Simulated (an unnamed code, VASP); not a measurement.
# Cu (111) in two plane-wave programs, part 2 of 2

Aim: how closely do two programs agree when they are given the same cell, functional and k mesh? Of the first pair: The cell is taken from a series of runs on this material, whose earlier steps may have relaxed, scaled, displaced or heated it; both programs get it as it stands.

VASP 6.6.1 and the unnamed code.

So far. Step 4 (Differences): The largest component of a force difference here is 20 meV/Å. Where the cell holds vacuum, a pressure given here is an average over it and none of the material.

## (5) the unnamed code: relaxation, PBE

Level of this step: the unnamed code beside VASP: Kohn-Sham DFT, plane waves, PBE (unnamed code).

The two programs are compared at the cell with which this relaxation starts, whose forces are those of its first step.

The structure compared here is the start of the unnamed-code relaxation; VASP solves that cell, so the two are compared at the walk's first step.

input.yaml

```yaml
crystal:
  lattice:
    - [2.5526554801, 0.0, 0.0]
    - [1.27632774, 2.2106644929, 0.0]
    - [0.0, 0.0, 30.5054068306]
  atoms:
    - { symbol: Cu, position: [0.0, 0.0, 0.2950296664] }
    - { symbol: Cu, position: [0.3333333333, 0.3333333333, 0.3633531109] }
    - { symbol: Cu, position: [0.6666666667, 0.6666666667, 0.4316765555] }
    - { symbol: Cu, position: [0.0, 0.0, 0.5] }
    - { symbol: Cu, position: [0.3333333333, 0.3333333333, 0.5683234445] }
    - { symbol: Cu, position: [0.6666666667, 0.6666666667, 0.6366468891] }
    - { symbol: Cu, position: [0.0, 0.0, 0.7049703336] }
kpoints:
  mp_grid: { grid: [14, 14, 1] }
hamiltonian:
  xc: pbe
scf:
  occupations: { method: fermi_dirac, width: 0.1 }
efield:
  axis: 3
  dipole_correction: true
  ramp_width: 0.05
relax:
  f_tol: 0.02
  max_steps: 60
  constraints: [{ sites: [0, 1, 2] }]
output:
  write_potential: true
  write_density: true
  volumetric_format: npy
```

Launch:

```bash
$ dft run input.yaml --threads 4 --pin off --max-ram 8192MiB --backend cpu --events-out ev --progress --plain --runs-dir out
```

Numbers of over 12 decimals in the logs are rounded to 6 here.

Log:

```text
[...]
Crystal: 7 atoms, lattice volume = 172.144 Å³
Basis set: ecut = 420 eV, 3443 PW (Γ), exchange–correlation on 36×36×432 points (8 copies of the dense FFT grid, shifted against one another)
Bands: 80, of which v1, the nominal top of the filled ones, is band 67 counted from 1 (66 counted from 0)
Symmetry: 6 space group operations
[...]
atoms:
    - { symbol: Cu, position: [0.0, 0.0, 0.295030] }
    - { symbol: Cu, position: [0.333333, 0.333333, 0.363353] }
    - { symbol: Cu, position: [0.666667, 0.666667, 0.431677] }
    - { symbol: Cu, position: [-4.6602779234842835e-19, 0, 0.500527] }
    - { symbol: Cu, position: [0.333333, 0.333333, 0.569364] }
    - { symbol: Cu, position: [0.666667, 0.666667, 0.637948] }
    - { symbol: Cu, position: [-1.2584478342650064e-18, 0, 0.706393] }
[key lines of the parts left out:]
SCF converged after 8 iterations
Free energy (F): -46375.307817 eV
Fermi energy:    5.568936 eV
Dipole field:    D = -0.000008 V/Å  (p = -0.000007 e·Å, saw-weighted, corrected)
Work function:   Φ+ = 4.8232 eV   Φ− = 4.8230 eV
```

It took 27 s on 4 threads of Arm Neoverse V1, shared host; peak memory 0.71 GiB.

## (6) VASP: single point, PBE, start cell, pair 2

The same cell, functional, mesh and smearing now go to VASP, with its own data sets.

INCAR

```
SYSTEM = Cu
PREC = Accurate
ENCUT = 520
EDIFF = 1E-06
NELM = 120
ISMEAR = -1
SIGMA = 0.1
LREAL = .FALSE.
ALGO = Normal
GGA = PE
NBANDS = 47
LASPH = .TRUE.
LORBIT = 11
LWAVE = .FALSE.
LCHARG = .FALSE.
ISIF = 2
LDIPOL = .TRUE.
IDIPOL = 3
DIPOL = 0.5 0.5 0.5
LVHAR = .TRUE.
GGA_COMPAT = .FALSE.
NELMDL = -8
KPAR = 2
```

POSCAR

```
Cu
1.0
    2.5526554801      0.0000000000      0.0000000000
    1.2763277400      2.2106644929      0.0000000000
    0.0000000000      0.0000000000     30.5054068306
Cu
7
Direct
    0.0000000000      0.0000000000      0.2950296636
    0.3333333333      0.3333333333      0.3633531091
    0.6666666667      0.6666666667      0.4316765546
    0.0000000000      0.0000000000      0.5000000000
    0.3333333333      0.3333333333      0.5683234454
    0.6666666667      0.6666666667      0.6366468909
    0.0000000000      0.0000000000      0.7049703364
```

KPOINTS

```
Automatic mesh
0
Gamma
14 14 1
0 0 0
```

The projector-augmented-wave data sets are Cu (PBE family, release 64).

Launch:

```bash
$ mpirun -np 2 vasp_std
```

Log:

```text
[... set-up lines as in an earlier step ...]
 entering main loop
       N       E                     dE             d eps       ncg     rms          rms(c)
DAV:   1     0.696668179033E+03    0.69667E+03   -0.34044E+04  2263   0.230E+03
DAV:   2     0.533163425205E+02   -0.64335E+03   -0.62398E+03  2256   0.447E+02
DAV:   3    -0.282423051154E+02   -0.81559E+02   -0.76175E+02  2368   0.210E+02
DAV:   4    -0.311424943150E+02   -0.29002E+01   -0.28814E+01  2560   0.539E+01
[...]
DAV:  25    -0.252044319309E+02   -0.57293E-05   -0.22512E-06  1581   0.304E-02    0.173E-03
DAV:  26    -0.252044345372E+02   -0.26063E-05   -0.71813E-07  1415   0.183E-02    0.176E-03
DAV:  27    -0.252044353327E+02   -0.79554E-06   -0.58753E-07  1389   0.109E-02
   1 F= -.25204435E+02 E0= -.25162047E+02  d E =-.847764E-01
```

From OUTCAR (step 6):

```text
  Total        0.3028711      0.3028711      0.7000513     -0.0000000      0.0000000      0.0000000
  in kB        2.8188794      2.8188794      6.5155128     -0.0000000      0.0000000      0.0000000
  external PRESSURE =       4.0510905 kB  Pullay stress =       0.0000000 kB

 POSITION                                       TOTAL-FORCE (eV/Angst)
 -----------------------------------------------------------------------------------
      0.00000      0.00000      9.00000         0.000000      0.000000     -0.034677
      1.27633      0.73689     11.08423         0.000000      0.000000     -0.021235
      2.55266      1.47378     13.16847        -0.000000     -0.000000     -0.031515
      0.00000      0.00000     15.25270        -0.000000     -0.000000      0.000000
      1.27633      0.73689     17.33694         0.000000     -0.000000      0.031515
      2.55266      1.47378     19.42117         0.000000      0.000000      0.021235
      0.00000      0.00000     21.50541        -0.000000     -0.000000      0.034677
 -----------------------------------------------------------------------------------
    total drift:                               -0.000000      0.000000      0.000000

  FREE ENERGIE OF THE ION-ELECTRON SYSTEM (eV)
  ---------------------------------------------------
  free  energy   TOTEN  =       -25.2044353327 eV

  energy  without entropy=      -25.1196589119  energy(sigma->0) =      -25.16204712

[... 2 parts as in an earlier step ...]

[... 1 further part left out ...]
[key lines of the parts left out:]
E-fermi :   1.1736
```

## (7) Differences

What differs besides the data sets and the points named for the pairs above, as far as they apply: the data sets hold 133 valence electrons in the unnamed code (on its default PAW (the set named soft_2) files) and 77 in VASP. Total energies have different zeros and are not compared.

The largest component of a force difference here is 19 meV/Å. Where the cell holds vacuum, a pressure given here is an average over it and none of the material.

## (8) the unnamed code: relaxation, PBE

This run makes the geometry at which the two programs are then compared.

The structure compared here is the end of the unnamed-code relaxation.

This is the run of step 5 again, met here at its other cell.

## (9) VASP: single point, PBE, relaxed atoms in a fixed cell, pair 3

The same cell, functional, mesh and smearing now go to VASP, with its own data sets.

INCAR, as its differences from that of step 6:

```diff
@@ -18,3 +18,3 @@
 IDIPOL = 3
-DIPOL = 0.5 0.5 0.5
+DIPOL = 0.5 0.5 0.501
 LVHAR = .TRUE.
```

POSCAR

```
Cu
1.0
    2.5526554801      0.0000000000      0.0000000000
    1.2763277400      2.2106644929      0.0000000000
    0.0000000000      0.0000000000     30.5054068306
Cu
7
Direct
    0.0000000000      0.0000000000      0.2950296664
    0.3333333333      0.3333333333      0.3633531109
    0.6666666667      0.6666666667      0.4316765555
    0.0000000000      0.0000000000      0.5005268758
    0.3333333333      0.3333333333      0.5693644507
    0.6666666667      0.6666666667      0.6379475185
    0.0000000000      0.0000000000      0.7063930935
```

KPOINTS is that of step 6.

Launch:

```bash
$ mpirun -np 2 vasp_std
```

Log:

```text
[... set-up lines as in an earlier step ...]
 entering main loop
       N       E                     dE             d eps       ncg     rms          rms(c)
[... 31 cycles as in an earlier step ...]
   1 F= -.25206505E+02 E0= -.25163883E+02  d E =-.852434E-01
```

From OUTCAR (step 9):

```text
[... 6 parts as in an earlier step ...]

[... 1 further part left out ...]
[key lines of the parts left out:]
E-fermi :   1.1721
```

## (10) Comparison

What differs besides the data sets and the points named for the pairs above, as far as they apply: the data sets hold 133 valence electrons in the unnamed code (on its default PAW (the set named soft_2) files) and 77 in VASP. Total energies have different zeros and are not compared.

Both answers:

| quantity | unnamed code | VASP | difference |
| --- | --- | --- | --- |
| work function, lower of the two faces (eV) | 4.82 | 4.79 | +0.03 |
| work function, higher of the two faces (eV) | 4.82 | 4.80 | +0.03 |

The largest component of a force difference here is 20 meV/Å. Where the cell holds vacuum, a pressure given here is an average over it and none of the material.

## (11) What came out

```
difference in work function, higher of the two faces (single point, PBE, pair 1)                               : 0.026 eV
r.m.s. force difference (single point, PBE, start cell, pair 2)                                                : 5.9 meV/Å
difference in work function, lower of the two faces (single point, PBE, relaxed atoms in a fixed cell, pair 3) : 0.028 eV
```

**Reading.** The r.m.s. force difference is 5.9 meV/Å (single point, PBE, start cell, pair 2), within the 12 meV/Å picked in this series as the mark of a large difference. The data sets hold unlike numbers of valence electrons (133 in the unnamed code and 77 in VASP), so part of the differences may come from the potentials. Pairs 1 and 3 hold one cell, so they aren't independent. How closely two codes agree says nothing of how well the functional describes the real material.

[Lines on the potential files, build, host, timing and source positions are cut from VASP's logs without a mark.]

[Logs are printed without paths, hosts, clocks, repeated set-up lines and the standing remarks that a program may print on its own settings, such as how far it seeks lower states.]

[Hosts, paths, dates, database ids (printed as entryN), source tags and the programs' standing remarks are cut or masked in the printed files.]

[VASP runs that did not converge can be left out without a line of their own.]
